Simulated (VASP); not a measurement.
All values below come from PBE GGA, VASP's PBE PAW potentials (set 64) (plane waves; VASP).

A VASP calculation is set up with these files.

**KPOINTS**
```
Automatic mesh
0
G
 7 7 7
```

File POSCAR:
```
Na2S
1
    0.0000000000     3.2491550000     3.2491550000
    3.2491550000     0.0000000000     3.2491550000
    3.2491550000     3.2491550000     0.0000000000
Na S
2 1
Direct
  0.2500000000   0.2500000000   0.2500000000
  0.7500000000   0.7500000000   0.7500000000
  0.0000000000   0.0000000000   0.0000000000
```

### INCAR
```
SYSTEM = Na2S
PREC = Accurate; ENCUT = 300; LREAL = .FALSE.
LASPH = .TRUE.
EDIFF = 1E-6; NELM = 100; ALGO = Normal
ISMEAR = 0; SIGMA = 0.01
GGA = PE
ISIF = 2
LWAVE = .FALSE.; LCHARG = .FALSE.
```

POTCAR, in this order: Na_pv S (PBE.64 set). Program: vasp_std.

The run wrote:

File OSZICAR:
```
       N       E                     dE             d eps       ncg     rms          rms(c)
DAV:   1     0.125069676266E+03    0.12507E+03   -0.84094E+03   576   0.108E+03
DAV:   2    -0.129634098434E+01   -0.12637E+03   -0.12319E+03   614   0.317E+02
DAV:   3    -0.106858592381E+02   -0.93895E+01   -0.93640E+01   698   0.897E+01
DAV:   4    -0.108111412697E+02   -0.12528E+00   -0.12525E+00   698   0.116E+01
DAV:   5    -0.108139083993E+02   -0.27671E-02   -0.27671E-02   692   0.161E+00    0.376E+00
DAV:   6    -0.100121680189E+02    0.80174E+00   -0.17614E+00   620   0.655E+00    0.306E+00
DAV:   7    -0.995802842202E+01    0.54140E-01   -0.24156E-01   608   0.248E+00    0.198E+00
DAV:   8    -0.996672916472E+01   -0.87007E-02   -0.17034E-02   584   0.125E+00    0.550E-01
DAV:   9    -0.996678062595E+01   -0.51461E-04   -0.75704E-04   728   0.234E-01    0.355E-01
DAV:  10    -0.996842871394E+01   -0.16481E-02   -0.26874E-03   572   0.327E-01    0.874E-02
DAV:  11    -0.996848219849E+01   -0.53485E-04   -0.14835E-04   638   0.121E-01    0.356E-02
DAV:  12    -0.996849201534E+01   -0.98168E-05   -0.53521E-05   590   0.403E-02    0.207E-02
DAV:  13    -0.996849065412E+01    0.13612E-05   -0.67045E-06   686   0.119E-02    0.122E-03
DAV:  14    -0.996849066240E+01   -0.82853E-08   -0.27132E-07   430   0.401E-03
   1 F= -.99684907E+01 E0= -.99684907E+01  d E =-.130777E-41
```

OUTCAR:
```
------------------------ aborting loop because EDIFF is reached ----------------------------------------
  FORCE on cell =-STRESS in cart. coord.  units (eV):
  Direction    XX          YY          ZZ          XY          YZ          ZX
  --------------------------------------------------------------------------------------
  Total        0.3803961      0.3803961      0.3803961      0.0000000      0.0000000     -0.0000000
  in kB        8.8839354      8.8839354      8.8839354      0.0000000      0.0000000     -0.0000000
  external PRESSURE =       8.8839354 kB  Pullay stress =       0.0000000 kB
  volume of cell :       68.60
      direct lattice vectors                 reciprocal lattice vectors
     0.000000000  3.249155000  3.249155000    -0.153886164  0.153886164  0.153886164
     3.249155000  0.000000000  3.249155000     0.153886164 -0.153886164  0.153886164
     3.249155000  3.249155000  0.000000000     0.153886164  0.153886164 -0.153886164
 POSITION                                       TOTAL-FORCE (eV/Angst)
 -----------------------------------------------------------------------------------
      1.62458      1.62458      1.62458        -0.000000     -0.000000     -0.000000
      4.87373      4.87373      4.87373         0.000000      0.000000      0.000000
      0.00000      0.00000      0.00000        -0.000000      0.000000     -0.000000
 -----------------------------------------------------------------------------------
    total drift:                                0.000000      0.000000      0.000000
  FREE ENERGIE OF THE ION-ELECTRON SYSTEM (eV)
  ---------------------------------------------------
  free  energy   TOTEN  =        -9.9684906624 eV

  energy  without entropy=       -9.9684906624  energy(sigma->0) =       -9.96849066
```
(Selected blocks of OUTCAR.)

At this cut-off the stress carries a Pulay error, which pulls relaxed volumes low.

The structure comes from a computed database's Na2S entry; how it stands against other phases isn't given here. The cell was not relaxed at this level. The run is one of a series of settings (KPOINTS 7×7×7 Γ-centred mesh against the base run), some of them coarse on purpose.
